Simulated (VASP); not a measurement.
# GaN: time-dependent DFT spectra

Wanted: excitation energies of GaN from time-dependent DFT. No run with exact exchange ended well, so the account stays semilocal. The cell is of the zinc-blende type, one of the forms listed for this formula. The start is a computed cell from the Materials Project.

Main program and level: VASP 6.6.1; LDA; plane waves and PAW (Ga_d, N), in the first sound run; inputs show where later runs differ.

### Step 1. The starting structure

Symmetry: F-43m, No. 216, cubic system. Conventional cell: a = 4.507 Å, b = 4.507 Å, c = 4.507 Å, α = 90.00°, β = 90.00°, γ = 90.00°. Nearest to Ga lie 4 N at 1.95 Å. Nearest to N lie 4 Ga at 1.95 Å. Farther neighbours and most contacts between anions are not listed.

As a file:

```xyz
2
Lattice="0.0000 2.2535 2.2535 2.2535 0.0000 2.2535 2.2535 2.2535 0.0000" Properties=species:S:1:pos:R:3 pbc="T T T"
Ga    0.0000    0.0000    0.0000
N     1.1268    1.1268    1.1268
```

### Step 2. Ground state at LDA

Many-body steps start from the orbitals of a self-consistent run, here LDA. EDIFF is tight for accurate orbitals, and a narrow smearing avoids fractional occupations.

The input, INCAR:

```
SYSTEM = GaN
PREC = Accurate
ENCUT = 420
EDIFF = 1E-08
NELM = 100
ISMEAR = 0
SIGMA = 0.01
LREAL = .FALSE.
ALGO = Normal
GGA = CA
NBANDS = 15
LORBIT = 11
LWAVE = .TRUE.
LCHARG = .FALSE.
KPAR = 4
```

The input, POSCAR:

```
GaN
1.0
    0.0000000000      2.2535006075      2.2535006075
    2.2535006075      0.0000000000      2.2535006075
    2.2535006075      2.2535006075      0.0000000000
Ga N
1 1
Direct
    0.0000000000      0.0000000000      0.0000000000
    0.2500000000      0.2500000000      0.2500000000
```

The input, KPOINTS:

```
Automatic mesh
0
Gamma
6 6 6
0 0 0
```

PAW data sets: Ga_d and N (PBE family, release 64).

Launch:

```sh
$ mpirun -np 4 vasp_std
```

The log of the run:

```text
[banner, memory and clock lines left out]
running    4 mpi-ranks, on    1 nodes
 distrk:  each k-point on    1 cores,    4 groups
 distr:  one band on    1 cores,    1 groups

 POSCAR found type information on POSCAR GaN
 POSCAR found :  2 types and       2 ions
|                                                                             |
|               ----> ADVICE to this user running VASP <----                  |
|                                                                             |
|     You enforced a specific xc type in the INCAR file but a different       |
|     [... a line on the potential file left out ...]
|     I HOPE YOU KNOW WHAT YOU ARE DOING!                                     |
|                                                                             |

 LDA part: xc-table for (Slater(with rela. corr.)+CA(PZ))
 , standard interpolation
 POSCAR, INCAR and KPOINTS ok, starting setup
 FFT: planning ... GRIDC
 FFT: planning ... GRID_SOFT
 FFT: planning ... GRID
 WAVECAR not read
 entering main loop
       N       E                     dE             d eps       ncg     rms          rms(c)
DAV:   1     0.626834005899E+02    0.62683E+02   -0.84952E+03   543   0.189E+03
DAV:   2    -0.116067074094E+02   -0.74290E+02   -0.69402E+02   536   0.279E+02
DAV:   3    -0.158108680912E+02   -0.42042E+01   -0.41881E+01   529   0.635E+01
DAV:   4    -0.158581173391E+02   -0.47249E-01   -0.47238E-01   641   0.701E+00
DAV:   5    -0.158588563553E+02   -0.73902E-03   -0.73901E-03   529   0.796E-01    0.725E+00
DAV:   6    -0.140394779463E+02    0.18194E+01   -0.47847E+00   720   0.432E+01    0.277E+00
DAV:   7    -0.140145657903E+02    0.24912E-01   -0.25733E-01   529   0.592E+00    0.175E+00
DAV:   8    -0.139913295193E+02    0.23236E-01   -0.70730E-02   515   0.260E+00    0.752E-01
DAV:   9    -0.139878023900E+02    0.35271E-02   -0.10626E-02   648   0.204E+00    0.241E-01
DAV:  10    -0.139880004019E+02   -0.19801E-03   -0.12570E-03   575   0.461E-01    0.177E-01
DAV:  11    -0.139879143842E+02    0.86018E-04   -0.26720E-04   756   0.336E-01    0.385E-02
DAV:  12    -0.139879150636E+02   -0.67946E-06   -0.18489E-05   515   0.399E-02    0.139E-02
DAV:  13    -0.139879153089E+02   -0.24530E-06   -0.24773E-06   613   0.149E-02    0.174E-02
DAV:  14    -0.139879150502E+02    0.25873E-06   -0.47890E-07   536   0.587E-03    0.323E-03
DAV:  15    -0.139879150449E+02    0.52510E-08   -0.31489E-08   564   0.163E-03
   1 F= -.13987915E+02 E0= -.13987915E+02  d E =-.272879E-27
 writing wavefunctions
```

It took 2.8 s on 4 MPI ranks of Intel Xeon Platinum 8259CL at 2.50GHz (Skylake/Cascade Lake), shared host; peak memory 0.47 GiB.

Lines that name or quote the potential files are left out of all logs, and their timing lines are given in words.

OUTCAR, selected parts (step 2):

```text
ion  position               nearest neighbor table
   1  0.000  0.000  0.000-   2 1.95   2 1.95   2 1.95   2 1.95
   2  0.250  0.250  0.250-   1 1.95   1 1.95   1 1.95   1 1.95

  LATTYP: Found a face centered cubic cell.
 ALAT       =     4.5070012150

 Subroutine GETGRP returns: Found 24 space group operations
 (whereof 24 operations were pure point group operations)

The static configuration has the point symmetry T_d .

 Found     16 irreducible k-points:

   k-points           NKPTS =     16   k-points in BZ     NKDIM =     16   number of bands    NBANDS=     15

   dimension x,y,z NGX =    24 NGY =   24 NGZ =   24
   dimension x,y,z NGXF=    48 NGYF=   48 NGZF=   48

   ENCUT  =  420.0 eV  30.87 Ry    5.56 a.u.   5.33  5.33  5.33*2*pi/ulx,y,z

   NELECT =      18.0000    total number of electrons

 k-points in reciprocal lattice and weights: Automatic mesh
   0.00000000  0.00000000  0.00000000       0.005
   0.16666667  0.00000000  0.00000000       0.037
   0.33333333  0.00000000  0.00000000       0.037
   0.50000000  0.00000000  0.00000000       0.019
   0.16666667  0.16666667  0.00000000       0.028
   0.33333333  0.16666667  0.00000000       0.111
   0.50000000  0.16666667  0.00000000       0.111
  -0.33333333  0.16666667  0.00000000       0.111
  -0.16666667  0.16666667  0.00000000       0.056
[...]
-0.33333333  0.33333333  0.16666667       0.111
  -0.33333333  0.50000000  0.16666667       0.056

 average (electrostatic) potential at core
       1 -63.2174       2 -62.1502

 E-fermi :   5.0216

 k-point     1 :       0.0000    0.0000    0.0000
  band No.  band energies     occupation
    ...
      5      -8.1881      2.00000
      6      -8.1881      2.00000
      7       4.9481      2.00000
      8       4.9481      2.00000
      9       4.9481      2.00000
     10       6.6810      0.00000
     11      15.0605      0.00000
     12      15.0605      0.00000
     13      15.0605      0.00000
     14      22.2651      0.00000
    ...

 k-point     2 :       0.1667    0.0000    0.0000
  band No.  band energies     occupation
    ...
      5      -8.1897      2.00000
      6      -8.1897      2.00000
      7       2.6662      2.00000
      8       4.6725      2.00000
      9       4.6725      2.00000
     10       8.2524      0.00000
     11      14.0195      0.00000
     12      15.4218      0.00000
     13      15.4218      0.00000
     14      21.5314      0.00000
    ...

 k-point     3 :       0.3333    0.0000    0.0000
  band No.  band energies     occupation
    ...
      5      -8.1670      2.00000
      6      -7.6825      2.00000
      7      -0.4494      2.00000
      8       4.1831      2.00000
      9       4.1831      2.00000
     10       9.3320      0.00000
     11      13.4361      0.00000
     12      15.4151      0.00000
     13      15.4151      0.00000
     14      20.3605      0.00000
    ...

  Total       -1.1346480     -1.1346480     -1.1346480     -0.0000000      0.0000000      0.0000000
  in kB      -79.4270990    -79.4270990    -79.4270990     -0.0000000      0.0000000      0.0000000
  external PRESSURE =     -79.4270990 kB  Pullay stress =       0.0000000 kB

  energy-cutoff  :      420.00
  volume of cell :       22.89
      direct lattice vectors                 reciprocal lattice vectors
     0.000000000  2.253500607  2.253500607    -0.221877020  0.221877020  0.221877020
     2.253500607  0.000000000  2.253500607     0.221877020 -0.221877020  0.221877020
     2.253500607  2.253500607  0.000000000     0.221877020  0.221877020 -0.221877020

 POSITION                                       TOTAL-FORCE (eV/Angst)
 -----------------------------------------------------------------------------------
      0.00000      0.00000      0.00000         0.000000     -0.000000      0.000000
      1.12675      1.12675      1.12675        -0.000000      0.000000     -0.000000
 -----------------------------------------------------------------------------------
    total drift:                                0.000002      0.000002      0.000002

  FREE ENERGIE OF THE ION-ELECTRON SYSTEM (eV)
  ---------------------------------------------------
  free  energy   TOTEN  =       -13.9879150449 eV

  energy  without entropy=      -13.9879150449  energy(sigma->0) =      -13.98791504

 total charge
# of ion       s       p       d       tot
------------------------------------------
    1        0.794   0.899  10.179  11.871
    2        1.216   2.478   0.000   3.694
--------------------------------------------------
tot          2.009   3.378  10.179  15.565

[... 3 further parts left out ...]
```

The gap is read on the k-mesh alone, so it is an upper bound where the band edges lie off the mesh. The PAW data sets were made with PBE, though LDA sets exist; this is a small mismatch.

A gap read on the k-mesh alone can miss the band edges.

Numbers from this step:

| Item | Value |
| --- | --- |
| free energy (TOTEN) | -13.99 eV |
| Fermi energy | 5.022 eV |
| pressure | -7.943 GPa |
| gap on the k-mesh | 1.733 eV |
| least direct gap on the k-mesh | 1.733 eV |

### Step 3. Empty bands

ALGO = Exact diagonalises the converged Hamiltonian in one step, and LOPTICS writes the k-derivatives of the orbitals (WAVEDER), which give the transition dipoles.

The input, INCAR:

```
SYSTEM = GaN
PREC = Accurate
ENCUT = 420
ISMEAR = 0
SIGMA = 0.01
LREAL = .FALSE.
GGA = CA
NBANDS = 28
ALGO = Exact
NELM = 1
LWAVE = .TRUE.
LCHARG = .FALSE.
LOPTICS = .TRUE.
NEDOS = 1000
CSHIFT = 0.1
```

POSCAR is that of step 2.

KPOINTS is that of step 2.

Launch:

```sh
$ mpirun -np 4 vasp_std
```

The log of the run:

```text
[banner, memory and clock lines left out]
running    4 mpi-ranks, on    1 nodes
 distrk:  each k-point on    4 cores,    1 groups
 distr:  one band on    1 cores,    4 groups

 POSCAR found type information on POSCAR GaN
 POSCAR found :  2 types and       2 ions
 [... a notice as in an earlier step ...]

 LDA part: xc-table for (Slater(with rela. corr.)+CA(PZ))
 , standard interpolation
 found WAVECAR, reading the header
  number of bands has changed, file:    15 present:    28
  trying to continue reading WAVECAR, but it might fail
 POSCAR, INCAR and KPOINTS ok, starting setup
 FFT: planning ... GRIDC
 FFT: planning ... GRID_SOFT
 FFT: planning ... GRID
 reading WAVECAR
 random initialization beyond band           15
 the WAVECAR file was read successfully
 initial charge from wavefunction
 entering main loop
       N       E                     dE             d eps       ncg     rms          rms(c)
DIA:   1    -0.139879150445E+02   -0.13988E+02    0.00000E+00     0   0.000E+00
   1 F= -.13987915E+02 E0= -.13987915E+02  d E =-.375580E-11
 writing wavefunctions
 optical routines
 imaginary and real dielectric function
 recalculating local potential from charge density
 direction            1
 direction            2
 direction            3
```

Wall time 3 s (4 MPI ranks); peak memory 0.49 GiB; 9.5 s of CPU time.

From OUTCAR (step 3):

```text
The static configuration has the point symmetry T_d .

 Found     16 irreducible k-points:

   k-points           NKPTS =     16   k-points in BZ     NKDIM =     16   number of bands    NBANDS=     28

   NELECT =      18.0000    total number of electrons

 E-fermi :   4.9891

 k-point     2 :       0.1667    0.0000    0.0000
  band No.  band energies     occupation
    ...
      5      -8.1897      2.00000
      6      -8.1897      2.00000
      7       2.6661      2.00000
      8       4.6725      2.00000
      9       4.6725      2.00000
     10       8.2524      0.00000
     11      14.0195      0.00000
     12      15.4218      0.00000
     13      15.4218      0.00000
     14      21.5314      0.00000
    ...

 k-point     3 :       0.3333    0.0000    0.0000
  band No.  band energies     occupation
    ...
      5      -8.1670      2.00000
      6      -7.6825      2.00000
      7      -0.4494      2.00000
      8       4.1831      2.00000
      9       4.1831      2.00000
     10       9.3320      0.00000
     11      13.4360      0.00000
     12      15.4151      0.00000
     13      15.4151      0.00000
     14      20.3605      0.00000
    ...

  Total       -1.1342025     -1.1342025     -1.1342025      0.0000000     -0.0000000     -0.0000000
  in kB      -79.3959130    -79.3959130    -79.3959130      0.0000000     -0.0000000     -0.0000000
  external PRESSURE =     -79.3959130 kB  Pullay stress =       0.0000000 kB

 POSITION                                       TOTAL-FORCE (eV/Angst)
 -----------------------------------------------------------------------------------
      0.00000      0.00000      0.00000        -0.000000     -0.000000     -0.000000
      1.12675      1.12675      1.12675         0.000000      0.000000      0.000000
 -----------------------------------------------------------------------------------
    total drift:                                0.000002      0.000002      0.000002

  FREE ENERGIE OF THE ION-ELECTRON SYSTEM (eV)
  ---------------------------------------------------
  free  energy   TOTEN  =       -13.9879150445 eV

  energy  without entropy=      -13.9879150445  energy(sigma->0) =      -13.98791504

 plasma frequency squared (from intraband transitions) (eV^2)
  --------------------------------------------------------------------------------------
       0.000      -0.000       0.000
      -0.000       0.000      -0.000
       0.000      -0.000       0.000

[... 8 parts as in an earlier step ...]

[... 4 further parts left out ...]
```

WAVECAR now holds 28 bands for 18 electrons. Its independent-particle dielectric tensor has xx, yy, zz = 7.1, 7.1, 7.1 on this mesh, which isn't tested for convergence in mesh or bands and lacks local fields.

(Continued in part 2 of 2.)

[Lines on the potential files, build, host, timing and source positions are cut from VASP's logs without a mark.]

[Logs are printed without paths, hosts, clocks, repeated set-up lines and the standing remarks that a program may print on its own settings, such as how far it seeks lower states.]

[Hosts, paths, dates, database ids (printed as entryN), source tags and the programs' standing remarks are cut or masked in the printed files.]

[Pressures printed for these runs are not shown converged in the cutoff: they can be off by several GPa and have the wrong sign.]

[In band tables of VASP the shares of atoms and orbitals are scaled to a sum of 1 inside the atoms' spheres.]
